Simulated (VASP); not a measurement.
# Gap, carriers and strain in BiB (F-43m), part 7 of 8

Wanted: where the band edges of BiB lie, how heavy the carriers are and how strain moves the gap. The cell is generated by rule, not measured, and may not be a known phase.

VASP 6.6.1, plane waves and PAW; the level of theory is named at each step.

So far, least gap on mesh and path (eV): step 3 (bands on a dense mesh, PBE) 0.537; step 5 (bands with spin-orbit coupling, PBE, spin-orbit coupling) 0.343; step 8 (bands on the mesh of the strain series, PBE) 0.537; step 10 (bands of the strained cell, strain hydrostatic -0.5 %, PBE) 0.597.

## Step 14: Bands of the strained cell, strain along x -0.5 %

Level of this step: PBE; plane waves and PAW (B, Bi_d); invented cell (VASP).

File INCAR:

```
SYSTEM = BiB
PREC = Accurate
ENCUT = 420
EDIFF = 1E-06
NELM = 100
ISMEAR = 0
SIGMA = 0.02
LREAL = .FALSE.
ALGO = Normal
GGA = PE
NBANDS = 21
LORBIT = 11
LWAVE = .FALSE.
LCHARG = .FALSE.
KPAR = 4
ISIF = 2
```

File POSCAR:

```
BiB
1.0
    0.0000000000      2.7135500000      2.7135500000
    2.6999822500      0.0000000000      2.7135500000
    2.6999822500      2.7135500000      0.0000000000
B Bi
1 1
Direct
    0.0000000000      0.0000000000      0.0000000000
    0.2500000000      0.2500000000      0.2500000000
```

File KPOINTS:

```
Automatic mesh
0
Gamma
10 10 10
0 0 0
```

File KPOINTS_OPT:

```
Line mode
16
Line-mode
Reciprocal
  0.00000000   0.00000000   0.00000000 GAMMA
  0.50000000   0.00000000   0.50000000 X

  0.50000000   0.00000000   0.50000000 X
  0.75251888   0.25251888   0.50000000 Y

  0.75251888   0.25251888   0.50000000 Y
  0.75251888   0.37625944   0.37625944 S

  0.75251888   0.37625944   0.37625944 S
  0.00000000   0.00000000   0.00000000 GAMMA

  0.00000000   0.00000000   0.00000000 GAMMA
  0.00000000  -0.50000000  -0.50000000 Z

  0.00000000  -0.50000000  -0.50000000 Z
  0.24748112  -0.37625944  -0.37625944 S1

  0.24748112  -0.37625944  -0.37625944 S1
  0.50000000   0.00000000   0.00000000 N

  0.50000000   0.00000000   0.00000000 N
  0.50000000  -0.25000000   0.25000000 P

  0.50000000  -0.25000000   0.25000000 P
  0.24748112  -0.50000000  -0.25251888 Y1

  0.24748112  -0.50000000  -0.25251888 Y1
  0.00000000  -0.50000000  -0.50000000 Z

  0.50000000   0.00000000   0.50000000 X
  0.50000000  -0.25000000   0.25000000 P
```

PAW data sets: B and Bi_d (PBE family, release 64).

Command:

```console
$ mpirun -np 4 vasp_std
```

Log:

```text
[... set-up lines as in an earlier step ...]
 entering main loop
       N       E                     dE             d eps       ncg     rms          rms(c)
DAV:   1     0.144709258485E+03    0.14471E+03   -0.81674E+03  4392   0.899E+02
DAV:   2     0.166211492986E+01   -0.14305E+03   -0.13541E+03  4472   0.285E+02
DAV:   3    -0.948401231210E+01   -0.11146E+02   -0.11063E+02  5227   0.748E+01
DAV:   4    -0.974493795347E+01   -0.26093E+00   -0.26079E+00  5153   0.117E+01
[...]
DAV:  10    -0.896423983860E+01   -0.81578E-04   -0.25299E-04  5258   0.952E-02    0.249E-02
DAV:  11    -0.896427179835E+01   -0.31960E-04   -0.52434E-05  5165   0.585E-02    0.691E-03
DAV:  12    -0.896427138632E+01    0.41203E-06   -0.26972E-06  5256   0.118E-02
   1 F= -.89642714E+01 E0= -.89642714E+01  d E =-.857584E-12
 Start KPOINTS_OPT (optional k-point list driver)
k-point batch [1-102\176]
       N       E                     dE             ncg
DAV:   1     0.111457855329E+04   -0.47647E+05     4330
DAV:   2    -0.134898332999E+05   -0.14604E+05     4488
DAV:   3    -0.146325886318E+05   -0.11428E+04     5196
DAV:   4    -0.146591773819E+05   -0.26589E+02     5397
DAV:   5    -0.146599289026E+05   -0.75152E+00     5761
DAV:   6    -0.146599611035E+05   -0.32201E-01     6067
DAV:   7    -0.146599613664E+05   -0.26291E-03     5762
DAV:   8    -0.146599613712E+05   -0.47613E-05     4266
DAV:   9    -0.146599613716E+05   -0.46909E-06     3448
k-point batch [103-176\176]
       N       E                     dE             ncg
DAV:   1     0.172269333149E+05   -0.44113E+05     3159
DAV:   2     0.673192963453E+04   -0.10495E+05     3205
DAV:   3     0.590636384553E+04   -0.82557E+03     3948
DAV:   4     0.588715249062E+04   -0.19211E+02     3800
DAV:   5     0.588656673206E+04   -0.58576E+00     4097
DAV:   6     0.588653645312E+04   -0.30279E-01     4420
DAV:   7     0.588653628519E+04   -0.16793E-03     4108
DAV:   8     0.588653628344E+04   -0.17450E-05     3161
DAV:   9     0.588653628295E+04   -0.49177E-06     2469
```

Wall time 19 s (4 MPI ranks of AMD EPYC 9R45, shared host); peak memory 0.8 GiB.

OUTCAR, selected parts (step 14):

```text
  Total        1.2574385      1.1391589      1.1391589      0.0000000      0.0000000      0.0000000
  in kB       50.6676514     45.9016528     45.9016528      0.0000000      0.0000000      0.0000000
  external PRESSURE =      47.4903190 kB  Pullay stress =       0.0000000 kB

 POSITION                                       TOTAL-FORCE (eV/Angst)
 -----------------------------------------------------------------------------------
      0.00000      0.00000      0.00000         0.000000      0.000000      0.000000
      1.34999      1.35678      1.35678        -0.000000     -0.000000     -0.000000
 -----------------------------------------------------------------------------------
    total drift:                                0.000000      0.000000      0.000000

  FREE ENERGIE OF THE ION-ELECTRON SYSTEM (eV)
  ---------------------------------------------------
  free  energy   TOTEN  =        -8.9642713863 eV

  energy  without entropy=       -8.9642713863  energy(sigma->0) =       -8.96427139

[... 1 part as in an earlier step ...]

[... 2 further parts left out ...]
[key lines of the parts left out:]
E-fermi :   7.7229
```

The electronic bands at the labelled points (eV, zero at the valence-band top; v1 is the highest filled band, c1 the lowest empty one):

```tsv
point	v3	v2	v1	c1	c2	c3	c4
Γ	-0.04	-0.04	0.00	0.55	2.82	2.85	2.85
0.47 of the way	-4.18	-2.22	-2.20	1.14	2.63	5.67	5.75
X	-8.06	-3.64	-3.63	0.85	0.94	8.47	8.88
0.53 of the way	-7.87	-4.31	-4.07	2.13	2.16	7.12	7.34
Y	-7.69	-4.79	-4.36	3.40	3.85	5.20	6.12
0.53 of the way	-7.70	-4.98	-3.70	2.10	3.66	6.21	6.92
S	-7.72	-5.08	-3.15	1.25	3.62	7.24	7.44
0.53 of the way	-4.86	-3.07	-0.96	1.96	3.97	4.11	4.61
Γ	-0.04	-0.04	0.00	0.55	2.82	2.85	2.85
0.47 of the way	-4.14	-2.23	-2.23	1.09	2.64	5.71	5.71
Z	-8.03	-3.67	-3.67	0.80	0.90	8.52	8.92
0.47 of the way	-7.95	-4.22	-3.56	0.94	1.72	8.04	8.42
S1	-7.72	-5.08	-3.15	1.25	3.62	7.24	7.44
0.47 of the way	-7.67	-4.06	-2.41	1.73	3.93	5.52	6.53
N	-7.95	-1.72	-1.68	0.53	4.20	4.23	6.00
0.47 of the way	-7.67	-4.04	-2.58	2.27	3.54	5.33	6.89
P	-7.70	-4.79	-4.37	3.44	3.89	5.28	6.19
0.47 of the way	-7.73	-5.09	-3.11	1.33	3.71	7.19	7.44
Y1	-7.69	-4.79	-4.36	3.40	3.85	5.20	6.12
0.53 of the way	-7.89	-4.20	-4.02	1.81	1.81	7.54	7.63
Z	-8.03	-3.67	-3.67	0.80	0.90	8.52	8.92
jump to X	-8.06	-3.64	-3.63	0.85	0.94	8.47	8.88
0.53 of the way	-7.88	-4.30	-4.08	2.12	2.15	7.24	7.41
P	-7.70	-4.79	-4.37	3.44	3.89	5.28	6.19
```

Of the projections kept (B, Bi), the largest for each band there; the rest of the weight can lie on other orbitals:

```tsv
point	v3	v2	v1	c1	c2	c3	c4
Γ	B 0.55	B 0.55	B 0.56	B 0.64	Bi 0.83	Bi 0.83	Bi 0.83
X	B 0.58	Bi 0.60	Bi 0.60	Bi 0.58	Bi 0.53	B 0.90	B 0.55
Y	B 0.62	Bi 0.69	Bi 0.60	B 0.72	B 0.70	Bi 0.66	Bi 0.98
S	B 0.59	Bi 0.66	Bi 0.59	Bi 0.54	B 0.67	Bi 0.52	Bi 0.59
Γ	B 0.55	B 0.55	B 0.56	B 0.64	Bi 0.83	Bi 0.83	Bi 0.83
Z	B 0.58	Bi 0.60	Bi 0.60	Bi 0.58	Bi 0.53	B 0.90	B 0.55
```

The electronic bands as a text plot (rows in eV, shown from -8.0 to 6.3 only; labels by their first letter):

```
    6.0 |   +      ++   ++     +   +       + ++    + +   +
    5.4 |   +       ++   +        +             +++++   ++      +
    4.8 |  +              ++                +
    4.2 |              ++++++    +        ++ +++
    3.6 | +         +++     ++           +  +  +++++++++++      +
    3.0 |+         + +       ++++                 + +   ++      +
    2.4 | ++++                  ++++             +   +    +    +
    1.8 | ++  +   +   + +++++    +  +   +  ++   +      +   +
    1.3 |   +  + +     +     ++ + +  ++ +++  + +      +     +++
    0.7 |+   ++++              +   +++++      +              +
    0.1 |*                   ***
   -0.5 |**                 * * *
   -1.1 |                  * ** **
   -1.7 | **              * **    *          ***
   -2.3 |   *            *       * *       *** **
   -2.9 |  * *         **  *        *    **      *    *
   -3.5 |     ****    *     *     *  ****   *   * *  * *    **
   -4.1 |   *     ****    *             *  *     * **   ****  ***
   -4.7 |          ***   * *       *     *        ****  ***     *
   -5.3 |    *        ***                 *           **
   -5.9 |                 *         *
   -6.5 |     *
   -7.1 |                *           *
   -7.7 |      *  *******             * ********************* ***
         Γ      X   Y  S       Γ       Z S    N    P     Y  Z|X P
```

The path shows an indirect gap of 0.53 eV (valence top at Γ, conduction bottom at N). The least direct gap is 0.55 eV.

## Step 15: Strained cell, atoms relaxed, strain along x 0.5 %

INCAR, as its differences from that of step 14:

```diff
@@ -10,3 +10,3 @@
 GGA = PE
-NBANDS = 21
+NBANDS = 15
 LORBIT = 11
@@ -15,2 +15,5 @@
 KPAR = 4
+IBRION = 2
+NSW = 30
 ISIF = 2
+EDIFFG = -0.003
```

File POSCAR:

```
BiB
1.0
    0.0000000000      2.7135500000      2.7135500000
    2.7271177500      0.0000000000      2.7135500000
    2.7271177500      2.7135500000      0.0000000000
B Bi
1 1
Direct
    0.0000000000      0.0000000000      0.0000000000
    0.2500000000      0.2500000000      0.2500000000
```

KPOINTS is that of step 14.

Command:

```console
$ mpirun -np 4 vasp_std
```

Log:

```text
[... set-up lines as in an earlier step ...]
 entering main loop
       N       E                     dE             d eps       ncg     rms          rms(c)
DAV:   1     0.124561639910E+03    0.12456E+03   -0.88951E+03  3060   0.124E+03
DAV:   2    -0.174100914139E+01   -0.12630E+03   -0.12261E+03  3333   0.323E+02
DAV:   3    -0.956505979364E+01   -0.78241E+01   -0.77932E+01  3788   0.844E+01
DAV:   4    -0.973934350812E+01   -0.17428E+00   -0.17425E+00  3988   0.140E+01
[...]
DAV:  11    -0.897506569731E+01   -0.32170E-04   -0.83594E-05  3628   0.983E-02    0.787E-03
DAV:  12    -0.897506464628E+01    0.10510E-05   -0.59317E-06  3964   0.210E-02    0.269E-03
DAV:  13    -0.897506506758E+01   -0.42129E-06   -0.10780E-06  3088   0.729E-03
   1 F= -.89750651E+01 E0= -.89750651E+01  d E =-.897507E+01
[...]
reached required accuracy - stopping structural energy minimisation
```

It took 8 s on 4 MPI ranks; peak memory 0.62 GiB.

OUTCAR, selected parts (step 15):

```text
  Total        0.8838820      1.0039870      1.0039870      0.0000000      0.0000000      0.0000000
  in kB       35.2610584     40.0524553     40.0524553      0.0000000      0.0000000      0.0000000
  external PRESSURE =      38.4553230 kB  Pullay stress =       0.0000000 kB

 POSITION                                       TOTAL-FORCE (eV/Angst)
 -----------------------------------------------------------------------------------
      0.00000      0.00000      0.00000         0.000000     -0.000000     -0.000000
      1.36356      1.35678      1.35678        -0.000000      0.000000      0.000000
 -----------------------------------------------------------------------------------
    total drift:                                0.000000      0.000000      0.000000

  FREE ENERGIE OF THE ION-ELECTRON SYSTEM (eV)
  ---------------------------------------------------
  free  energy   TOTEN  =        -8.9750650676 eV

  energy  without entropy=       -8.9750650676  energy(sigma->0) =       -8.97506507

[... 2 parts as in an earlier step ...]

[... 2 further parts left out ...]
[key lines of the parts left out:]
E-fermi :   7.6339
```

The forces vanish from the start, and no atom moves.

## Step 16: Bands of the strained cell, strain along x 0.5 %

INCAR, as its differences from that of step 15:

```diff
@@ -10,3 +10,3 @@
 GGA = PE
-NBANDS = 15
+NBANDS = 21
 LORBIT = 11
@@ -15,5 +15,2 @@
 KPAR = 4
-IBRION = 2
-NSW = 30
 ISIF = 2
-EDIFFG = -0.003
```

POSCAR is that of step 15.

KPOINTS is that of step 15.

File KPOINTS_OPT:

```
Line mode
16
Line-mode
Reciprocal
  0.00000000   0.00000000   0.00000000 GAMMA
  0.50000000   0.00000000   0.50000000 X

  0.50000000   0.00000000   0.50000000 X
  0.25248137  -0.24751863   0.50000000 Y

  0.25248137  -0.24751863   0.50000000 Y
  0.00000000  -0.37375931   0.37375931 S

  0.00000000  -0.37375931   0.37375931 S
  0.00000000   0.00000000   0.00000000 GAMMA

  0.00000000   0.00000000   0.00000000 GAMMA
  0.00000000   0.50000000   0.50000000 Z

  0.00000000   0.50000000   0.50000000 Z
  0.00000000   0.37375931   0.62624069 S1

  0.00000000   0.37375931   0.62624069 S1
  0.00000000   0.00000000   0.50000000 N

  0.00000000   0.00000000   0.50000000 N
  0.50000000   0.25000000   0.75000000 P

  0.50000000   0.25000000   0.75000000 P
  0.25248137   0.50000000   0.75248137 Y1

  0.25248137   0.50000000   0.75248137 Y1
  0.00000000   0.50000000   0.50000000 Z

  0.50000000   0.00000000   0.50000000 X
  0.50000000   0.25000000   0.75000000 P
```

Command:

```console
$ mpirun -np 4 vasp_std
```

Log:

```text
[... set-up lines as in an earlier step ...]
 entering main loop
       N       E                     dE             d eps       ncg     rms          rms(c)
DAV:   1     0.144046670743E+03    0.14405E+03   -0.81614E+03  4335   0.888E+02
DAV:   2     0.164382329789E+01   -0.14240E+03   -0.13485E+03  4407   0.281E+02
DAV:   3    -0.948092077433E+01   -0.11125E+02   -0.11037E+02  5177   0.748E+01
DAV:   4    -0.973638020113E+01   -0.25546E+00   -0.25530E+00  5219   0.116E+01
[...]
DAV:  10    -0.897503256372E+01   -0.85039E-04   -0.25302E-04  5272   0.952E-02    0.247E-02
DAV:  11    -0.897506501302E+01   -0.32449E-04   -0.52494E-05  5143   0.581E-02    0.687E-03
DAV:  12    -0.897506471299E+01    0.30003E-06   -0.27021E-06  5265   0.116E-02
   1 F= -.89750647E+01 E0= -.89750647E+01  d E =-.978539E-51
 Start KPOINTS_OPT (optional k-point list driver)
k-point batch [1-102\176]
       N       E                     dE             ncg
DAV:   1     0.776337562052E+03   -0.47368E+05     4367
DAV:   2    -0.136553055432E+05   -0.14432E+05     4434
DAV:   3    -0.148082328182E+05   -0.11529E+04     5198
DAV:   4    -0.148355651932E+05   -0.27332E+02     5301
DAV:   5    -0.148363594657E+05   -0.79427E+00     5593
DAV:   6    -0.148364033313E+05   -0.43866E-01     6209
DAV:   7    -0.148364036119E+05   -0.28060E-03     5638
DAV:   8    -0.148364036153E+05   -0.33828E-05     4463
DAV:   9    -0.148364036159E+05   -0.58975E-06     3452
k-point batch [103-176\176]
       N       E                     dE             ncg
DAV:   1     0.174981813709E+05   -0.45096E+05     3178
DAV:   2     0.702178299110E+04   -0.10476E+05     3246
DAV:   3     0.616687415550E+04   -0.85491E+03     3960
DAV:   4     0.614671816328E+04   -0.20156E+02     3837
DAV:   5     0.614611163062E+04   -0.60653E+00     4044
DAV:   6     0.614607755614E+04   -0.34074E-01     4521
DAV:   7     0.614607737840E+04   -0.17774E-03     4035
DAV:   8     0.614607737624E+04   -0.21574E-05     3230
DAV:   9     0.614607737576E+04   -0.48287E-06     2489
```

Wall time 19 s (4 MPI ranks); peak memory 0.8 GiB; 75 s of CPU time.

Parts of OUTCAR (step 16):

```text
  Total        0.8792409      0.9993761      0.9993761      0.0000000      0.0000000     -0.0000000
  in kB       35.0759069     39.8685083     39.8685083      0.0000000      0.0000000     -0.0000000
  external PRESSURE =      38.2709745 kB  Pullay stress =       0.0000000 kB

 POSITION                                       TOTAL-FORCE (eV/Angst)
 -----------------------------------------------------------------------------------
      0.00000      0.00000      0.00000        -0.000000     -0.000000     -0.000000
      1.36356      1.35678      1.35678         0.000000      0.000000      0.000000
 -----------------------------------------------------------------------------------
    total drift:                                0.000000      0.000000      0.000000

  FREE ENERGIE OF THE ION-ELECTRON SYSTEM (eV)
  ---------------------------------------------------
  free  energy   TOTEN  =        -8.9750647130 eV

  energy  without entropy=       -8.9750647130  energy(sigma->0) =       -8.97506471

[... 2 parts as in an earlier step ...]

[... 1 further part left out ...]
[key lines of the parts left out:]
E-fermi :   7.7106
```

Within 0.02 Å the cell has space group F-43m; at a tight tolerance a small distortion makes it I-4m2.

## Step 17: Deformation of the gap

This step: gap under strain, PBE; plane waves and PAW; invented cell (VASP 6.6.1).

The slopes are differences of the gaps above.

No new run; the numbers come from the runs before.

Linear strain along the axis, or along all three; slopes differ where strain splits an edge or moves it to another point. Gap under strain:

```tsv
strain	gap at -0.5 % (eV)	gap unstrained (eV)	gap at +0.5 % (eV)	slope under compression (eV per unit strain)	slope under tension (eV per unit strain)
hydrostatic	0.5968	0.5375	0.4247	-11.86	-22.56
along x	0.5301	0.5375	0.4862	1.48	-10.26
```

## Step 18: Orbitals for bands with HSE06

This step: PBE; plane waves and PAW (B, Bi_d); invented cell (VASP 6.6.1).

The hybrid starts from PBE orbitals, which saves many expensive cycles.

File INCAR:

```
SYSTEM = BiB
PREC = Accurate
ENCUT = 420
EDIFF = 1E-05
NELM = 100
ISMEAR = 0
SIGMA = 0.02
LREAL = .FALSE.
ALGO = Normal
GGA = PE
NBANDS = 15
LORBIT = 11
LWAVE = .TRUE.
LCHARG = .FALSE.
KPAR = 4
```

File POSCAR:

```
BiB
1.0
    0.0000000000      2.7135500000      2.7135500000
    2.7135500000      0.0000000000      2.7135500000
    2.7135500000      2.7135500000      0.0000000000
B Bi
1 1
Direct
    0.0000000000      0.0000000000      0.0000000000
    0.2500000000      0.2500000000      0.2500000000
```

File KPOINTS:

```
Automatic mesh
0
Gamma
6 6 6
0 0 0
```

Command:

```console
$ mpirun -np 4 vasp_std
```

Log:

```text
[... set-up lines as in an earlier step ...]
 entering main loop
       N       E                     dE             d eps       ncg     rms          rms(c)
DAV:   1     0.125488853962E+03    0.12549E+03   -0.89513E+03   480   0.123E+03
DAV:   2    -0.223758854522E+01   -0.12773E+03   -0.12454E+03   550   0.324E+02
DAV:   3    -0.955691001763E+01   -0.73193E+01   -0.72938E+01   585   0.833E+01
DAV:   4    -0.972210217348E+01   -0.16519E+00   -0.16517E+00   658   0.137E+01
DAV:   5    -0.972882260231E+01   -0.67204E-02   -0.67204E-02   644   0.249E+00    0.401E+00
DAV:   6    -0.896388519852E+01    0.76494E+00   -0.15512E+00   624   0.925E+00    0.148E+00
DAV:   7    -0.894123764185E+01    0.22648E-01   -0.21297E-01   564   0.236E+00    0.768E-01
DAV:   8    -0.893958837944E+01    0.16493E-02   -0.25027E-02   628   0.165E+00    0.117E-01
DAV:   9    -0.893922959448E+01    0.35878E-03   -0.33329E-03   661   0.679E-01    0.541E-02
DAV:  10    -0.893935572833E+01   -0.12613E-03   -0.38046E-04   588   0.176E-01    0.269E-02
DAV:  11    -0.893939014963E+01   -0.34421E-04   -0.86545E-05   559   0.100E-01    0.772E-03
DAV:  12    -0.893938945058E+01    0.69906E-06   -0.53793E-06   408   0.199E-02
   1 F= -.89393895E+01 E0= -.89393895E+01  d E =-.414576E-13
 writing wavefunctions
```

The job ended after 2.2 s (4 MPI ranks; peak memory 0.49 GiB; 6.5 s of CPU time).

From OUTCAR (step 18):

```text
   k-points           NKPTS =     16   k-points in BZ     NKDIM =     16   number of bands    NBANDS=     15

   NELECT =      18.0000    total number of electrons

 E-fermi :   7.6555

 k-point     1 :       0.0000    0.0000    0.0000
  band No.  band energies     occupation
    ...
      5     -15.5512      2.00000
      6      -6.8542      2.00000
      7       7.5616      2.00000
      8       7.5616      2.00000
      9       7.5616      2.00000
     10       8.0997      0.00000
     11      10.4140      0.00000
     12      10.4140      0.00000
     13      10.4140      0.00000
     14      13.8952      0.00000
    ...

  Total        1.0284935      1.0284935      1.0284935      0.0000000      0.0000000      0.0000000
  in kB       41.2352521     41.2352521     41.2352521      0.0000000      0.0000000      0.0000000
  external PRESSURE =      41.2352521 kB  Pullay stress =       0.0000000 kB

  FREE ENERGIE OF THE ION-ELECTRON SYSTEM (eV)
  ---------------------------------------------------
  free  energy   TOTEN  =        -8.9393894506 eV

  energy  without entropy=       -8.9393894506  energy(sigma->0) =       -8.93938945

[... 7 parts as in an earlier step ...]

[... 10 further parts left out ...]
```

This step gave:

```yaml
bands: 15
irreducible_k_points: 16
symmetry_operations: 24
free_energy_toten: -8.939 eV
fermi_energy: 7.655 eV
pressure: 4.124 GPa
conduction_bottom_at_k: 0.5, 0, 0
gap_on_the_k_mesh: 0.5372 eV
least_direct_gap_on_the_k_mesh: 0.5381 eV
```

At this level the gap is 0.54 eV on the k-mesh of the self-consistent run, which can miss the band edges.

(Part 7 of 8 ends here.)

[Lines on the potential files, build, host, timing and source positions are cut from VASP's logs without a mark.]

[Logs are printed without paths, hosts, clocks, repeated set-up lines and the standing remarks that a program may print on its own settings, such as how far it seeks lower states.]

[Hosts, paths, dates, database ids (printed as entryN), source tags and the programs' standing remarks are cut or masked in the printed files.]

[In band tables of VASP the shares of atoms and orbitals are scaled to a sum of 1 inside the atoms' spheres.]
